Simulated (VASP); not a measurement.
# PtBr2 (C2/m) in VASP: further runs, part 2 of 2

VASP 6.6.1.

**4. Single point, PBEsol+U, collinear spin, ferromagnetic start**

Contents of INCAR:

```
  PREC = Accurate
  ENCUT = 520
  EDIFF = 1E-6
  ISMEAR = 0
  SIGMA = 0.05
  LREAL = F
  LASPH = T
  NELM = 80
  ALGO = Fast
  ISIF = 2
  LWAVE = F
  LCHARG = T
  ISPIN = 2
  MAGMOM = 0.5 0 0
  LORBIT = 11
  LMAXMIX = 4
  LDAU = T
  LDAUTYPE = 2
  LDAUL = 2 -1
  LDAUU = 4 0
  LDAUJ = 0 0
  LDAUPRINT = 1
  GGA = PS
  LELF = T
  LVHAR = T
```

Contents of KPOINTS:

```
regular mesh
0
Gamma
  5 5 4
```

Contents of POSCAR:

```
PtBr2
1.0
    3.4753837400     -2.1304793700      0.0000000000
    3.4753837400      2.1304793700      0.0000000000
   -0.0034215600      0.0000000000      4.9010198600
Pt Br
1 2
Direct
    0.0000000000      0.0000000000      0.0000000000
    0.6879000000      0.6879000000      0.2889000000
    0.3121000000      0.3121000000      0.7111000000
```

Potentials or basis: VASP PAW PBE potentials, release 64 (Pt, Br).

Command:

```sh
$ cat potpaw_PBE.64/Pt/POTCAR potpaw_PBE.64/Br/POTCAR > POTCAR
$ mpirun -np 1 vasp_std > vasp.out
```

OUTCAR:

```text
PREC = Accurate
   ENCUT = 520
   EDIFF = 1E-6
   ISMEAR = 0
   LREAL = F
   LASPH = T
   NELM = 80
   ISIF = 2
   ISPIN = 2
   LORBIT = 11
   GGA = PS

 ion  position               nearest neighbor table
   1  0.000  0.000  0.000-   2 2.59   3 2.59   2 2.87   2 2.87   3 2.87   3 2.87
   2  0.688  0.688  0.289-   1 2.59   1 2.87   1 2.87
   3  0.312  0.312  0.711-   1 2.59   1 2.87   1 2.87

  LATTYP: Found a base centered monoclinic cell.
 ALAT       =     6.9507674800
 B/A-ratio  =     0.6130198935
 C/A-ratio  =     0.7051050216
 COS(beta)  =    -0.0006981321

  Lattice vectors:

[... 1173 lines left out ...]
  energy-cutoff  :      520.00
  volume of cell :       72.58
      direct lattice vectors                 reciprocal lattice vectors
     3.475383740 -2.130479370  0.000000000     0.143869005 -0.234688966  0.000100440
     3.475383740  2.130479370  0.000000000     0.143869005  0.234688966  0.000100440
    -0.003421560  0.000000000  4.901019860     0.000000000  0.000000000  0.204039165

 POSITION                                       TOTAL-FORCE (eV/Angst)
 -----------------------------------------------------------------------------------
      0.00000      0.00000      0.00000         0.000000      0.000000      0.000000
      4.78044      0.00000      1.41590        -0.073443      0.000000     -1.286125
      2.16690      0.00000      3.48512         0.073443      0.000000      1.286125
 -----------------------------------------------------------------------------------
    total drift:                                0.000000      0.000000      0.000000

  FREE ENERGIE OF THE ION-ELECTRON SYSTEM (eV)
  ---------------------------------------------------
  free  energy   TOTEN  =        -7.4914039469 eV

  energy  without entropy=       -7.4867534744  energy(sigma->0) =       -7.48907871

 total charge

# of ion       s       p       d       tot
------------------------------------------
    1        0.436   0.291   8.378   9.105
    2        1.626   3.065   0.038   4.729
    3        1.626   3.065   0.038   4.729
--------------------------------------------------
tot          3.688   6.421   8.454  18.564

 magnetization (x)

# of ion       s       p       d       tot
------------------------------------------
    1        0.012   0.003   0.421   0.436
    2        0.003  -0.026   0.003  -0.020
    3        0.003  -0.026   0.003  -0.020
--------------------------------------------------
tot          0.019  -0.050   0.426   0.396
```

OSZICAR:

```text
N       E                     dE             d eps       ncg     rms          rms(c)
DAV:   1     0.145057036143E+03    0.14506E+03   -0.10866E+04  2136   0.128E+03
DAV:   2    -0.784702492984E+00   -0.14584E+03   -0.14346E+03  2760   0.243E+02
[... 12 lines left out ...]
RMM:  59    -0.749149291359E+01   -0.55206E-04   -0.10244E-04  3214   0.785E-02    0.988E-02
RMM:  60    -0.749143943080E+01    0.53483E-04   -0.32383E-05  2578   0.445E-02    0.716E-02
RMM:  61    -0.749140403469E+01    0.35396E-04   -0.75239E-05  2874   0.692E-02    0.391E-02
RMM:  62    -0.749141003593E+01   -0.60012E-05   -0.51955E-06  1817   0.181E-02    0.364E-02
RMM:  63    -0.749140898718E+01    0.10488E-05   -0.13185E-05  2239   0.272E-02    0.247E-02
RMM:  64    -0.749140494149E+01    0.40457E-05   -0.10972E-05  2189   0.240E-02    0.130E-02
RMM:  65    -0.749140394690E+01    0.99459E-06   -0.52916E-07  1223   0.609E-03
   1 F= -.74914039E+01 E0= -.74890787E+01  d E =-.465047E-02  mag=     0.4037
```

stdout:

```text
POSCAR found type information on POSCAR PtBr
 POSCAR found :  2 types and       3 ions
 scaLAPACK will be used
 -----------------------------------------------------------------------------
|                                                                             |
|                                                                             |
|     You enforced a specific xc type in the INCAR file but a different       |
|     I HOPE YOU KNOW WHAT YOU ARE DOING!                                     |
|                                                                             |
 -----------------------------------------------------------------------------

 LDA part: xc-table for (Slater+PW92), standard interpolation
 POSCAR, INCAR and KPOINTS ok, starting setup
 FFT: planning ... GRIDC
 FFT: planning ... GRID_SOFT
 FFT: planning ... GRID
 WAVECAR not read
 entering main loop
```

Run time: 3.1 min. Hardware: 1 thread of AMD EPYC 9R45 (Zen 5), shared host; peak memory 0.22 GiB.

Results:

* Free energy: -7.4914 eV
* Pressure: -6.5 GPa
* Largest force: 1.288 eV/Å
* Band gap on the k mesh: none (metal or under the smearing width)
* Net moment: 0.40 μB per cell
* Site moments: Pt +0.44; Br -0.02 μB
* Valence electrons inside the program's atomic spheres: Pt 9.11; Br 4.73

Forces on the atoms (eV/Å):
```
Pt   0.000  0.000  0.000
Br  -0.073  0.000 -1.286
Br   0.073  0.000  1.286
```

Eigenvalues of the final occupation matrices:
| site | spin | trace | eigenvalues |
| --- | --- | --- | --- |
| site 1 d | 1 | 4.43 | 0.81 0.84 0.92 0.93 0.93 |
| site 1 d | 2 | 4.00 | 0.35 0.88 0.92 0.93 0.93 |

Caveat: the PAW data sets were made with another functional, which shifts forces and pressure a little.

**5. Single point, PBEsol+U, collinear spin, random start**

Contents of INCAR:

```
SYSTEM = PtBr2
ALGO = Normal
EDIFF = 1E-6
ENCUT = 520
GGA = PS
ISIF = 2
ISMEAR = 0
ISPIN = 2
LASPH = .TRUE.
LCHARG = .TRUE.
LDAU = .TRUE.
LDAUJ = 0 0
LDAUL = 2 -1
LDAUPRINT = 1
LDAUTYPE = 2
LDAUU = 4 0
LELF = .TRUE.
LMAXMIX = 4
LORBIT = 11
LREAL = .FALSE.
LVHAR = .TRUE.
LWAVE = .FALSE.
MAGMOM = 0.28 0 0
NBANDS = 23
NELM = 80
PREC = Accurate
SIGMA = 0.05
```

Contents of KPOINTS:

```
k-points
0
G
  5 5 4
  0 0 0
```

POSCAR is that of step 4.

Command:

```sh
$ cat potpaw_PBE.64/Pt/POTCAR potpaw_PBE.64/Br/POTCAR > POTCAR
$ mpirun -np 1 vasp_std > vasp.out
```

It took 3 min on 1 thread of AMD EPYC 9R45 (Zen 5), shared host; peak memory 0.23 GiB.

The run converged. Its results:

```
Free energy                                           : -7.4990 eV
Pressure                                              : -6.5 GPa
Largest force                                         : 1.280 eV/Å
Band gap on the k mesh                                : none (metal or under the smearing width)
Net moment                                            : 0.70 μB per cell
Site moments                                          : Pt +0.61; Br +0.06 μB
Valence electrons inside the program's atomic spheres : Pt 9.10; Br 4.73
```

Forces in eV/Å, atoms in the order of the input:
```
Pt   0.000  0.000  0.000
Br  -0.118  0.000 -1.274
Br   0.118  0.000  1.274
```

Stress tensor (GPa, compression positive):
```
-9.76  0.00  1.88
 0.00 -6.10  0.00
 1.88  0.00 -3.62
```

Levels at points of the mesh, in eV from the Fermi level:
Spin up:
```
           k point  band 11  band 12  band 13  band 14  band 15  band 16
(0.00, 0.00, 0.00)    -1.16    -0.97    -0.42     1.75     4.26     6.53
(0.00, 0.00, 0.50)    -2.32     0.28     0.30     4.08     4.69     6.71
```
Spin down:
| k point | band 10 | band 11 | band 12 | band 13 | band 14 | band 15 |
| --- | --- | --- | --- | --- | --- | --- |
| (0.00, 0.00, 0.00) | -1.59 | -1.11 | -0.57 | 0.78 | 2.04 | 4.30 |
| (0.00, 0.00, 0.50) | -2.69 | -2.11 | 0.61 | 1.63 | 4.27 | 4.74 |

Eigenvalues of the final occupation matrices:
| site | spin | trace | eigenvalues |
| --- | --- | --- | --- |
| site 1 d | 1 | 4.50 | 0.83 0.90 0.93 0.93 0.93 |
| site 1 d | 2 | 3.93 | 0.35 0.81 0.92 0.92 0.92 |

Caveat: the PAW data sets were made with another functional, which shifts forces and pressure a little. The run has no spin-orbit coupling, so splittings on Pt are missing.
